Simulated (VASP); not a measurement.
Write the native input for VASP 6.6.1 that does the following.

```yaml
Task: relaxation of cell and atoms
Functional: PBE
Potentials_or_basis: VASP PAW PBE potentials, release 64 (Ta_pv, Si, O)
Cutoff: 520 eV
k_mesh: 4 × 4 × 3
Occupations: gaussian, width 0.15 eV
Spin: no spin polarisation
Further_INCAR_settings: PREC = Normal; ALGO = Fast; EDIFF = 0.0001; IBRION = 2; EDIFFG = -0.08; NSW = 24; ISIF = 3
```

The structure of Ta2SiO3 lies in POSCAR:

```
Ta2SiO3
1.0
    4.5327265000      0.0000000000      0.0000000000
   -2.2663632500      3.9254562900      0.0000000000
    0.0000000000      0.0000000000      4.8954197500
Ta Si O
2 1 3
Direct
    0.6666666700      0.3333333300      0.8011477000
    0.3333333300      0.6666666700      0.1988523000
    0.0000000000      0.0000000000      0.5000000000
    0.5000000000      0.5000000000      0.0000000000
    0.0000000000      0.5000000000      0.0000000000
    0.5000000000      0.0000000000      0.0000000000
```

The cell was built by a generator and needn't be a form met in nature.

These files were run (other wordings do the same):

INCAR

```
  PREC = Normal
  ENCUT = 520
  EDIFF = 1E-4
  ISMEAR = 0
  SIGMA = 0.15
  LREAL = False
  LASPH = True
  NELM = 60
  ALGO = Fast
  ISIF = 3
  LWAVE = False
  LCHARG = False
  GGA = PE
  IBRION = 2
  NSW = 24
  EDIFFG = -0.08
  KPAR = 2
```

KPOINTS

```
Automatic mesh
0
Gamma
  4 4 3
```

Potentials or basis: VASP PAW PBE potentials, release 64 (Ta_pv, Si, O).

The run is started by

```sh
$ cat potpaw_PBE.64/Ta_pv/POTCAR potpaw_PBE.64/Si/POTCAR potpaw_PBE.64/O/POTCAR > POTCAR
$ mpirun -np 2 vasp_std > vasp.out
```

It gave:

| Item | Value |
| --- | --- |
| Relaxed volume | 16.34 Å³/atom |
| Relaxed cell | a = 4.958 Å, b = 4.958 Å, c = 4.606 Å, α = 90.00°, β = 90.00°, γ = 120.00° |
| Space group after relaxing (to 0.05 Å) | P-3m1 (No. 164) |
| Energy gained by relaxing | 1592.0 meV/atom |
| Ionic steps | 19 |
| Pressure after relaxing | -0.1 GPa |
| Largest force after relaxing | 0.040 eV/Å |
| Band gap on the k mesh | none (metal or under the smearing width) |

Caveat: the k mesh is coarse (spacing up to 0.43 Å⁻¹), so the values aren't converged; the relaxation stopped at a loose force limit of 0.08 eV/Å, so its end isn't a converged minimum.

It took 3.3 min on 2 MPI ranks on Intel(R) Xeon(R) Platinum 8488C (Sapphire Rapids), with other jobs on the host, peak memory 0.16 GiB a rank.
